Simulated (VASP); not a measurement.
# LaS with and without spin-orbit coupling

What does spin-orbit coupling change in LaS, and what does it cost? All runs use LDA. Left out of this account: 1 further run (self-consistent run: a reference on another mesh). The start is a cell from a database of measured crystal structures.

Program: VASP 6.6.1. Level of theory: LDA; plane waves and PAW (La, S), in the first sound run; inputs show where later runs differ. Results are calculated unless marked as measured.

**1. Set-up**

The structure is cubic, space group Fm-3m (No. 225). Conventional cell: a = 5.854 Å, b = 5.854 Å, c = 5.854 Å, α = 90.00°, β = 90.00°, γ = 90.00°. Nearest to La lie 6 S at 2.93 Å. S has 6 La at 2.93 Å nearest. Farther neighbours and most contacts between anions are not listed.

Coordinates:

```cif
data_structure
_symmetry_space_group_name_H-M 'P 1'
_symmetry_Int_Tables_number 1
_cell_length_a 4.1394
_cell_length_b 4.1394
_cell_length_c 4.1394
_cell_angle_alpha 60.000
_cell_angle_beta 60.000
_cell_angle_gamma 60.000
_cell_volume 50.15
loop_
_atom_site_label
_atom_site_type_symbol
_atom_site_fract_x
_atom_site_fract_y
_atom_site_fract_z
_atom_site_occupancy
La1 La 0.00000 0.00000 0.00000 1
S2 S 0.50000 0.50000 0.50000 1
```

**2. Band structure (LDA)**

Levels along the symmetry lines show where the bands peak and cross; KPOINTS_OPT computes them in the converged potential. LDA, the lowest rung, knows the local density alone.

INCAR reads:

```
SYSTEM = LaS
PREC = Accurate
ENCUT = 400
EDIFF = 1E-06
NELM = 100
ISMEAR = -1
SIGMA = 0.05
LREAL = .FALSE.
ALGO = Normal
GGA = CA
NBANDS = 20
LASPH = .TRUE.
LORBIT = 11
LWAVE = .FALSE.
LCHARG = .FALSE.
KPAR = 2
```

POSCAR reads:

```
LaS
1.0
    0.0000000000      2.9270000000      2.9270000000
    2.9270000000      0.0000000000      2.9270000000
    2.9270000000      2.9270000000      0.0000000000
La S
1 1
Direct
    0.0000000000      0.0000000000      0.0000000000
    0.5000000000      0.5000000000      0.5000000000
```

KPOINTS reads:

```
Automatic mesh
0
Gamma
10 10 10
0 0 0
```

KPOINTS_OPT reads:

```
Line mode
16
Line-mode
Reciprocal
  0.00000000   0.00000000   0.00000000 GAMMA
  0.50000000   0.00000000   0.50000000 X

  0.50000000   0.00000000   0.50000000 X
  0.50000000   0.25000000   0.75000000 W

  0.50000000   0.25000000   0.75000000 W
  0.37500000   0.37500000   0.75000000 K

  0.37500000   0.37500000   0.75000000 K
  0.00000000   0.00000000   0.00000000 GAMMA

  0.00000000   0.00000000   0.00000000 GAMMA
  0.50000000   0.50000000   0.50000000 L

  0.50000000   0.50000000   0.50000000 L
  0.62500000   0.25000000   0.62500000 U

  0.62500000   0.25000000   0.62500000 U
  0.50000000   0.25000000   0.75000000 W

  0.50000000   0.25000000   0.75000000 W
  0.50000000   0.50000000   0.50000000 L

  0.50000000   0.50000000   0.50000000 L
  0.37500000   0.37500000   0.75000000 K

  0.62500000   0.25000000   0.62500000 U
  0.50000000   0.00000000   0.50000000 X
```

The projector-augmented-wave data sets are La and S (LDA family, release 64).

Launch:

```
$ mpirun -np 2 vasp_std
```

Log:

```text
[banner, memory and clock lines left out]
running    2 mpi-ranks, on    1 nodes
 distrk:  each k-point on    1 cores,    2 groups
 distr:  one band on    1 cores,    1 groups

 POSCAR found type information on POSCAR LaS
 POSCAR found :  2 types and       2 ions
 LDA part: xc-table for (Slater(with rela. corr.)+CA(PZ))
 , standard interpolation
 POSCAR, INCAR and KPOINTS ok, starting setup
 FFT: planning ... GRIDC
 FFT: planning ... GRID_SOFT
 FFT: planning ... GRID
 WAVECAR not read
 entering main loop
       N       E                     dE             d eps       ncg     rms          rms(c)
DAV:   1     0.115821635464E+03    0.11582E+03   -0.50025E+03  2020   0.893E+02
DAV:   2    -0.348905109311E-01   -0.11586E+03   -0.96434E+02  2016   0.176E+02
DAV:   3    -0.139534831453E+02   -0.13919E+02   -0.13251E+02  2272   0.738E+01
DAV:   4    -0.149842368649E+02   -0.10308E+01   -0.10249E+01  3284   0.177E+01
DAV:   5    -0.149978786512E+02   -0.13642E-01   -0.13611E-01  2576   0.173E+00    0.491E+00
DAV:   6    -0.148158264444E+02    0.18205E+00   -0.30699E-01  2752   0.229E+00    0.342E+00
DAV:   7    -0.147915930964E+02    0.24233E-01   -0.65480E-02  2660   0.148E+00    0.152E+00
DAV:   8    -0.147883311140E+02    0.32620E-02   -0.59324E-03  3196   0.514E-01    0.202E-01
DAV:   9    -0.147881240504E+02    0.20706E-03   -0.11458E-03  2752   0.296E-01    0.774E-02
DAV:  10    -0.147881099399E+02    0.14110E-04   -0.15955E-04  3184   0.688E-02    0.376E-02
DAV:  11    -0.147881054669E+02    0.44730E-05   -0.20227E-05  2548   0.222E-02    0.110E-02
DAV:  12    -0.147881057096E+02   -0.24269E-06   -0.30747E-06  2716   0.103E-02
   1 F= -.14788106E+02 E0= -.14783341E+02  d E =-.953042E-02
 Start KPOINTS_OPT (optional k-point list driver)
k-point batch [1-47\160]
       N       E                     dE             ncg
DAV:   1     0.222159968313E+04   -0.18132E+05     2044
DAV:   2    -0.277051313590E+04   -0.49921E+04     2000
DAV:   3    -0.338869236837E+04   -0.61818E+03     2412
DAV:   4    -0.343108040033E+04   -0.42388E+02     3200
DAV:   5    -0.343207779819E+04   -0.99740E+00     2688
DAV:   6    -0.343212455340E+04   -0.46755E-01     3176
DAV:   7    -0.343212586082E+04   -0.13074E-02     2684
DAV:   8    -0.343212592437E+04   -0.63545E-04     2872
DAV:   9    -0.343212592622E+04   -0.18574E-05     1632
DAV:  10    -0.343212592640E+04   -0.18018E-06     1452
[...]
k-point batch [142-160\160]
       N       E                     dE             ncg
DAV:   1     0.135880604337E+05   -0.90945E+04      844
DAV:   2     0.116468597380E+05   -0.19412E+04      820
DAV:   3     0.114027454373E+05   -0.24411E+03      956
DAV:   4     0.113856760596E+05   -0.17069E+02     1268
DAV:   5     0.113852263083E+05   -0.44975E+00     1120
DAV:   6     0.113852080985E+05   -0.18210E-01     1296
DAV:   7     0.113852076098E+05   -0.48869E-03     1084
DAV:   8     0.113852075879E+05   -0.21907E-04     1156
DAV:   9     0.113852075875E+05   -0.40999E-06      608
```

Run time: 48 s. Hardware: 2 MPI ranks of Intel Xeon Platinum 8375C at 2.90GHz (Ice Lake), shared host; peak memory 0.33 GiB; 93 s of CPU time.

Lines that name or quote the potential files are left out of all logs, and their timing lines are given in words.

OUTCAR, selected parts (step 2):

```text
ion  position               nearest neighbor table
   1  0.000  0.000  0.000-   2 2.93   2 2.93   2 2.93   2 2.93   2 2.93   2 2.93
   2  0.500  0.500  0.500-   1 2.93   1 2.93   1 2.93   1 2.93   1 2.93   1 2.93

  LATTYP: Found a face centered cubic cell.
 ALAT       =     5.8540000000

 Subroutine GETGRP returns: Found 48 space group operations
 (whereof 48 operations were pure point group operations)

The static configuration has the point symmetry O_h .

 Found     47 irreducible k-points:

   k-points           NKPTS =     47   k-points in BZ     NKDIM =     47   number of bands    NBANDS=     20

   dimension x,y,z NGX =    28 NGY =   28 NGZ =   28
   dimension x,y,z NGXF=    56 NGYF=   56 NGZF=   56

   ENCUT  =  400.0 eV  29.40 Ry    5.42 a.u.   6.75  6.75  6.75*2*pi/ulx,y,z

   NELECT =      17.0000    total number of electrons

 k-points in reciprocal lattice and weights: Automatic mesh
   0.00000000  0.00000000  0.00000000       0.001
   0.10000000  0.00000000  0.00000000       0.008
   0.20000000  0.00000000  0.00000000       0.008
   0.30000000  0.00000000  0.00000000       0.008
   0.40000000  0.00000000  0.00000000       0.008
   0.50000000  0.00000000  0.00000000       0.004
   0.10000000  0.10000000  0.00000000       0.006
   0.20000000  0.10000000  0.00000000       0.024
   0.30000000  0.10000000  0.00000000       0.024
[...]
-0.30000000  0.40000000  0.20000000       0.024
  -0.30000000  0.50000000  0.20000000       0.012

 average (electrostatic) potential at core
       1 -95.6044       2 -84.1237

 E-fermi :   8.6878

 k-point     1 :       0.0000    0.0000    0.0000
  band No.  band energies     occupation
    ...
      4      -7.7637      2.00000
      5      -5.1002      2.00000
      6       5.4799      2.00000
      7       5.4799      2.00000
      8       5.4799      2.00000
      9       8.8647      0.05650
     10       8.8647      0.05650
     11       8.8647      0.05650
     12       9.8544      0.00000
     13       9.8544      0.00000
    ...

 k-point     2 :       0.1000    0.0000    0.0000
  band No.  band energies     occupation
    ...
      4      -7.7695      2.00000
      5      -4.9063      2.00000
      6       5.1330      2.00000
      7       5.2721      2.00000
      8       5.2721      2.00000
      9       8.8078      0.16622
     10       9.0055      0.00348
     11       9.0055      0.00348
     12      10.0521      0.00000
     13      10.0521      0.00000
    ...

 k-point     3 :       0.2000    0.0000    0.0000
  band No.  band energies     occupation
    ...
      4      -7.7845      2.00000
      5      -4.4718      2.00000
      6       4.3963      2.00000
      7       4.8256      2.00000
      8       4.8256      2.00000
      9       8.8269      0.11649
     10       9.3696      0.00000
     11       9.3696      0.00000
     12      10.2931      0.00000
     13      10.2931      0.00000
    ...

  Total       -1.2016066     -1.2016066     -1.2016066      0.0000000      0.0000000      0.0000000
  in kB      -38.3861648    -38.3861648    -38.3861648      0.0000000      0.0000000      0.0000000
  external PRESSURE =     -38.3861648 kB  Pullay stress =       0.0000000 kB

  energy-cutoff  :      400.00
  volume of cell :       50.15
      direct lattice vectors                 reciprocal lattice vectors
     0.000000000  2.927000000  2.927000000    -0.170823369  0.170823369  0.170823369
     2.927000000  0.000000000  2.927000000     0.170823369 -0.170823369  0.170823369
     2.927000000  2.927000000  0.000000000     0.170823369  0.170823369 -0.170823369

 POSITION                                       TOTAL-FORCE (eV/Angst)
 -----------------------------------------------------------------------------------
      0.00000      0.00000      0.00000        -0.000000     -0.000000     -0.000000
      2.92700      2.92700      2.92700         0.000000      0.000000      0.000000
 -----------------------------------------------------------------------------------
    total drift:                                0.000000      0.000000      0.000000

  FREE ENERGIE OF THE ION-ELECTRON SYSTEM (eV)
  ---------------------------------------------------
  free  energy   TOTEN  =       -14.7881057096 eV

  energy  without entropy=      -14.7785752940  energy(sigma->0) =      -14.78334050

 total charge
# of ion       s       p       d       f       tot
--------------------------------------------------
    1        2.021   5.638   0.741   0.193   8.592
    2        1.322   2.421   0.000   0.000   3.743
--------------------------------------------------
tot          3.343   8.059   0.741   0.193  12.336

[... 3 further parts left out ...]
```

This run has no spin polarisation. Its electron count is odd, so without a moment it is a metal by construction. Spin-orbit coupling is off here; with elements this heavy it splits and shifts levels by tenths of an eV or more. At this level the cell is under a tension of 3.8 GPa, so at these settings it is away from equilibrium.

This step gave:

| Item | Value |
| --- | --- |
| SCF cycles | 12 |
| electrons | 17 |
| bands | 20 |
| irreducible k-points | 47 |
| symmetry operations | 48 |
| free energy (TOTEN) | -14.79 eV |
| energy at zero smearing | -14.78 eV |
| Fermi energy | 8.688 eV |
| pressure | -3.839 GPa |
| metallic | yes |

Electronic bands along the path, in eV, zero at the Fermi level; # counts the bands kept:

| point | #1 | #2 | #3 | #4 | #5 | #6 | #7 |
| --- | --- | --- | --- | --- | --- | --- | --- |
| Γ | -3.21 | -3.21 | -3.21 | 0.18 | 0.18 | 0.18 | 1.17 |
| 0.47 of the way | -4.87 | -3.38 | -3.38 | -1.03 | 1.34 | 1.34 | 1.40 |
| X | -3.61 | -3.25 | -3.25 | -1.89 | 1.58 | 1.59 | 1.71 |
| 0.47 of the way | -3.95 | -3.65 | -3.50 | -1.16 | 1.42 | 1.60 | 1.69 |
| W | -4.68 | -3.70 | -3.70 | 0.43 | 0.43 | 1.65 | 1.65 |
| 0.47 of the way | -4.57 | -3.79 | -3.70 | -0.19 | 1.03 | 1.59 | 1.66 |
| K | -4.39 | -3.97 | -3.70 | -0.51 | 1.37 | 1.48 | 1.65 |
| 0.53 of the way | -4.94 | -4.38 | -3.59 | 0.15 | 0.74 | 1.35 | 1.44 |
| Γ | -3.21 | -3.21 | -3.21 | 0.18 | 0.18 | 0.18 | 1.17 |
| 0.53 of the way | -4.80 | -4.16 | -4.16 | 0.28 | 0.97 | 0.97 | 1.68 |
| L | -5.73 | -4.70 | -4.70 | 1.05 | 1.40 | 1.40 | 1.74 |
| 0.53 of the way | -5.17 | -4.43 | -4.21 | 0.59 | 1.22 | 1.41 | 1.65 |
| U | -4.39 | -3.97 | -3.70 | -0.51 | 1.37 | 1.48 | 1.65 |
| 0.53 of the way | -4.57 | -3.79 | -3.70 | -0.19 | 1.03 | 1.59 | 1.66 |
| W | -4.68 | -3.70 | -3.70 | 0.43 | 0.43 | 1.65 | 1.65 |
| 0.47 of the way | -5.07 | -4.28 | -4.13 | 0.69 | 0.89 | 1.51 | 1.63 |
| L | -5.73 | -4.70 | -4.70 | 1.05 | 1.40 | 1.40 | 1.74 |
| 0.53 of the way | -5.17 | -4.43 | -4.21 | 0.59 | 1.22 | 1.41 | 1.65 |
| K | -4.39 | -3.97 | -3.70 | -0.51 | 1.37 | 1.48 | 1.65 |
| jump to U | -4.39 | -3.97 | -3.70 | -0.51 | 1.37 | 1.48 | 1.65 |
| 0.53 of the way | -3.63 | -3.62 | -3.46 | -1.50 | 1.54 | 1.56 | 1.69 |
| X | -3.61 | -3.25 | -3.25 | -1.89 | 1.58 | 1.59 | 1.71 |

Of the projections kept (La, S), the largest for each band there; the rest of the weight can lie on other orbitals:

| point | #1 | #2 | #3 | #4 | #5 | #6 | #7 |
| --- | --- | --- | --- | --- | --- | --- | --- |
| Γ | S 0.82 | S 0.82 | S 0.82 | La 1.00 | La 1.00 | La 1.00 | La 1.00 |
| X | S 0.76 | S 0.81 | S 0.81 | La 1.00 | La 0.99 | La 1.00 | La 1.00 |
| W | S 0.77 | S 0.74 | S 0.74 | La 0.90 | La 0.90 | La 1.00 | La 1.00 |
| K | S 0.74 | S 0.76 | S 0.74 | La 0.88 | La 0.98 | La 1.00 | La 1.00 |
| Γ | S 0.82 | S 0.82 | S 0.82 | La 1.00 | La 1.00 | La 1.00 | La 1.00 |
| L | S 0.73 | S 0.73 | S 0.73 | La 1.00 | La 1.00 | La 1.00 | La 1.00 |

There is no gap at this level.

[end of part 1 of 4]

[Lines on the potential files, build, host, timing and source positions are cut from VASP's logs without a mark.]

[Logs are printed without paths, hosts, clocks, repeated set-up lines and the standing remarks that a program may print on its own settings, such as how far it seeks lower states.]

[Hosts, paths, dates, database ids (printed as entryN), source tags and the programs' standing remarks are cut or masked in the printed files.]

[A measured line is paired with the nearest computed mode of its activity, which favours agreement.]

[In band tables of VASP the shares of atoms and orbitals are scaled to a sum of 1 inside the atoms' spheres.]
